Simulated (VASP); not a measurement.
Input:

```
CELL_PARAMETERS angstrom
      0.00000     2.93163     2.93163
      2.93163     0.00000     2.93163
      2.93163     2.93163     0.00000
ATOMIC_POSITIONS crystal
  Hg 0.00000 0.00000 0.00000
  Te 0.25000 0.25000 0.25000
```

The numbers are results of PBEsol GGA, VASP's PBE PAW potentials (set 64) (plane waves; VASP 6.6.1), not measurements. Settings: 500 eV cut-off, 11×11×11 Γ-centred mesh, first-order Methfessel-Paxton smearing of 0.10 eV, potentials Hg Te.

Energy and stress use the plane-wave basis of the starting cell.

Q: The ions, cell shape and volume at an external pressure of 45.0 GPa are relaxed. What does this cell relax into?

A: 
```
CELL_PARAMETERS angstrom
      0.00000     2.85901     2.85901
      2.85901     0.00000     2.85901
      2.85901     2.85901     0.00000
ATOMIC_POSITIONS crystal
  Hg 0.00000 0.00000 0.00000
  Te 0.25000 0.25000 0.25000
```
Space group F-43m (216), at a tolerance of 0.03 Å.

Q: How do energy and volume change from the first to the last step?

A: The energy (σ→0) changes by +423.0 meV/atom and the volume by -7.2 %, in 5 ionic steps.

The compound is HgTe in the zinc blende structure. This run relaxes it under an external pressure of 45 GPa, from a cell already compressed to about 30 GPa, so the changes aren't those from zero pressure. Zinc blende is hypothetical here: real HgTe turns into denser phases at far lower pressures. Symmetry was kept, so distortions that lower it aren't found.
